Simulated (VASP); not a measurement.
A VASP calculation is set up with these files.

File KPOINTS:
```
Regular mesh
0
Gamma
  8 8 8
```

POSCAR:
```
BaF2
1
    0.0628301035     3.1415051749     3.1415051749
    3.2043352784     0.0000000000     3.2043352784
    3.1415051749     3.1415051749     0.0628301035
Ba F
1 2
Direct
  1.0000000000   0.0000000000   1.0000000000
  0.2500000000   0.2500000000   0.2500000000
  0.7500000000   0.7500000000   0.7500000000
```

INCAR:
```
# general
SYSTEM  = BaF2
PREC    = Accurate
ENCUT   = 600
LREAL   = .FALSE.   # projection in real space or not
LASPH   = .TRUE.   # aspherical one-centre terms

# electronic loop
EDIFF   = 1E-7
NELM    = 100   # most electronic steps
ALGO    = Normal   # blocked Davidson
LMAXMIX = 4

# smearing
ISMEAR  = 0   # Gaussian
SIGMA   = 0.05

# functional
GGA     = PE

# ions
ISIF    = 2   # forces and stress, cell fixed

# output
LWAVE   = .FALSE.
LCHARG  = .FALSE.
```

POTCAR, in this order: Ba_sv F (PBE.64 set). Program: vasp_std.

Problem. Translate this PBE calculation to Quantum ESPRESSO's pw.x.

Solution. One equivalent input (not run):
```
&CONTROL
  calculation = 'scf'
  pseudo_dir = './pseudo'
  outdir = './out'
  tprnfor = .true.
  tstress = .true.
/
&SYSTEM
  ibrav = 0
  nat = 3
  ntyp = 2
  ecutwfc = 84
  occupations = 'smearing'
  smearing = 'gaussian'
  degauss = 0.003675
  input_dft = 'pbe'
/
&ELECTRONS
  conv_thr = 7.3e-09
  electron_maxstep = 100
/
ATOMIC_SPECIES
  Ba 137.327 Ba.upf
  F 18.998 F.upf
CELL_PARAMETERS angstrom
     0.0628301    3.1415052    3.1415052
     3.2043353    0.0000000    3.2043353
     3.1415052    3.1415052    0.0628301
ATOMIC_POSITIONS crystal
  Ba   1.0000000  0.0000000  1.0000000
  F    0.2500000  0.2500000  0.2500000
  F    0.7500000  0.7500000  0.7500000
K_POINTS automatic
  8 8 8 0 0 0
```
The two are equivalent in intent, not identical: the potentials are each code's own (VASP's PAW set, PseudoDojo norm-conserving files in pw.x), so ENCUT and ecutwfc are chosen apart and not converted; conv_thr bounds pw.x's estimated SCF error, while EDIFF bounds the energy change between steps.

The compound is BaF2 in the fluorite structure. This cell was strained or had an atom moved on purpose.
